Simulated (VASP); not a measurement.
Energy against volume of NbC (rock salt). Method: PBE GGA with D3 dispersion (Becke-Johnson damping), VASP's PBE PAW potentials (set 64) (plane waves; VASP). Numerical set-up: 520 eV cut-off, 14×14×14 Γ-centred mesh, first-order Methfessel-Paxton smearing of 0.10 eV, potentials Nb_sv C.

```json
[
 {"V (Å³/atom)": "10.666", "E (eV/atom)": "-10.75279"},
 {"V (Å³/atom)": "10.996", "E (eV/atom)": "-10.76332"},
 {"V (Å³/atom)": "11.326", "E (eV/atom)": "-10.75428"},
 {"V (Å³/atom)": "11.655", "E (eV/atom)": "-10.72850"}
]
```

### Question
Fit these four points and predict the energy of the run at 10.336 Å³/atom.

### Answer
A cubic in V^(−2/3), the third-order Birch-Murnaghan form, passes through the four points with V0 = 11.00 Å³/atom and B0 = 315 GPa, and gives -10.7195 eV/atom there. The run gave -10.7194 eV/atom, +0.1 meV/atom from the fit; all five points give B0 = 316 GPa.

The compound is NbC in the rock salt structure. It was relaxed first.
